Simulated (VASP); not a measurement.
Calculation: PBEsol GGA, VASP's PBE PAW potentials (set 64) (plane waves; VASP 6.6.1).

The input files of a VASP run:

**INCAR**
```
SYSTEM = MoSe2
PREC = Accurate
ENCUT = 300
EDIFF = 1E-6
NELM = 100
ALGO = Normal
LREAL = .FALSE.
LASPH = .TRUE.
ISMEAR = -1
SIGMA = 0.02
GGA = PS
LMAXMIX = 4
LWAVE = .FALSE.
LCHARG = .FALSE.
ISIF = 2
```

KPOINTS:
```
Regular mesh
0
G
5 5 1
```

File POSCAR:
```
MoSe2
1.0
  1.6649040000  -2.8836990000   0.0000000000
  1.6649040000   2.8836990000   0.0000000000
  0.0000000000   0.0000000000  13.0864530000
Mo Se
2 4
Direct
  0.3333330000   0.6666670000   0.2500000000
  0.6666670000   0.3333330000   0.7500000000
  0.3333330000   0.6666670000   0.8790000000
  0.6666670000   0.3333330000   0.3790000000
  0.6666670000   0.3333330000   0.1210000000
  0.3333330000   0.6666670000   0.6210000000
```

POTCAR, in this order: Mo_sv Se (PBE.64 set). Program: vasp_std.

The resulting files:

OSZICAR:
```
       N       E                     dE             d eps       ncg     rms          rms(c)
DAV:   1     0.290699207435E+03    0.29070E+03   -0.22312E+04   406   0.102E+03
DAV:   2    -0.278329541584E+02   -0.31853E+03   -0.31098E+03   400   0.299E+02
DAV:   3    -0.450232743215E+02   -0.17190E+02   -0.17045E+02   382   0.583E+01
DAV:   4    -0.454381006822E+02   -0.41483E+00   -0.41320E+00   405   0.850E+00
DAV:   5    -0.454442825932E+02   -0.61819E-02   -0.61785E-02   390   0.100E+00    0.240E+01
DAV:   6    -0.440777760255E+02    0.13665E+01   -0.20227E+01   348   0.220E+01    0.754E+00
DAV:   7    -0.435379770758E+02    0.53980E+00   -0.13316E+01   348   0.154E+01    0.642E+00
DAV:   8    -0.431298537040E+02    0.40812E+00   -0.18494E+00   407   0.639E+00    0.164E+00
DAV:   9    -0.431288863308E+02    0.96737E-03   -0.14961E-01   406   0.183E+00    0.965E-01
DAV:  10    -0.431234182892E+02    0.54680E-02   -0.36149E-02   399   0.103E+00    0.145E-01
DAV:  11    -0.431235428054E+02   -0.12452E-03   -0.84939E-04   367   0.157E-01    0.614E-02
DAV:  12    -0.431235120396E+02    0.30766E-04   -0.31923E-04   399   0.960E-02    0.159E-02
DAV:  13    -0.431235209669E+02   -0.89272E-05   -0.20948E-05   373   0.238E-02    0.962E-03
DAV:  14    -0.431235215705E+02   -0.60360E-06   -0.41343E-06   341   0.103E-02
   1 F= -.43123522E+02 E0= -.43123522E+02  d E =-.130965E-09
```

OUTCAR:
```
------------------------ aborting loop because EDIFF is reached ----------------------------------------
  FORCE on cell =-STRESS in cart. coord.  units (eV):
  Direction    XX          YY          ZZ          XY          YZ          ZX
  --------------------------------------------------------------------------------------
  Total       -4.4038545     -4.4038566     -4.2296055      0.0000000     -0.0000000      0.0000000
  in kB      -56.1503511    -56.1503776    -53.9286290      0.0000000     -0.0000000      0.0000000
  external PRESSURE =     -55.4097859 kB  Pullay stress =       0.0000000 kB
  volume of cell :      125.66
      direct lattice vectors                 reciprocal lattice vectors
     1.664904000 -2.883699000  0.000000000     0.300317616 -0.173388415  0.000000000
     1.664904000  2.883699000  0.000000000     0.300317616  0.173388415  0.000000000
     0.000000000  0.000000000 13.086453000     0.000000000  0.000000000  0.076414900
  FREE ENERGIE OF THE ION-ELECTRON SYSTEM (eV)
  ---------------------------------------------------
  free  energy   TOTEN  =       -43.1235215705 eV

  energy  without entropy=      -43.1235215703  energy(sigma->0) =      -43.12352157
```
(Selected blocks of OUTCAR.)

File OUTCAR:
```
 val. band max:        5.8614604394   @ k =   0.0000   0.0000   0.0000

 cond. band min:       6.7018941724   @ k =   0.2000   0.2000   0.0000


 Fermi energy:         6.2594922588

 k-point     1 :       0.0000    0.0000    0.0000
  band No.  band energies     occupation
      1     -55.2097      2.00000
      2     -55.2097      2.00000
      3     -29.3919      2.00000
      4     -29.3917      2.00000
      5     -29.2310      2.00000
      6     -29.2310      2.00000
      7     -29.2310      2.00000
      8     -29.2310      2.00000
      9      -8.7203      2.00000
     10      -8.4415      2.00000
     11      -7.8389      2.00000
     12      -7.4292      2.00000
     13      -0.3831      2.00000
     14       0.7184      2.00000
     15       2.5971      2.00000
     16       3.4671      2.00000
     17       3.4671      2.00000
     18       3.4832      2.00000
     19       3.4832      2.00000
     20       4.4022      2.00000
     21       4.4023      2.00000
     22       4.4486      2.00000
     23       4.4487      2.00000
     24       4.8544      2.00000
     25       5.1009      2.00000
     26       5.8615      2.00000
     27       8.2691      0.00000
     28       8.2698      0.00000
     29       8.3363      0.00000
     30       8.3416      0.00000
     31       8.4148      0.00000

 k-point     2 :       0.2000   -0.0000    0.0000
  band No.  band energies     occupation
      1     -55.2026      2.00000
      2     -55.2025      2.00000
      3     -29.3753      2.00000
      4     -29.3751      2.00000
      5     -29.3121      2.00000
      6     -29.3121      2.00000
      7     -29.2498      2.00000
      8     -29.2497      2.00000
      9      -8.2161      2.00000
     10      -7.9541      2.00000
     11      -7.5305      2.00000
     12      -7.1790      2.00000
     13       0.2109      2.00000
     14       1.2638      2.00000
     15       2.0693      2.00000
     16       2.2661      2.00000
     17       2.3843      2.00000
...
```

At this cut-off the stress carries a Pulay error, which pulls relaxed volumes low.

The structure is a typed MoSe2 crystal. The cell was not relaxed at this level. The k-mesh is coarse (spacing up to 0.48 per Å, 2π included), so the numbers may not be converged in it. The run is one of a series of settings (GGA = PS against the base run), some of them coarse on purpose.
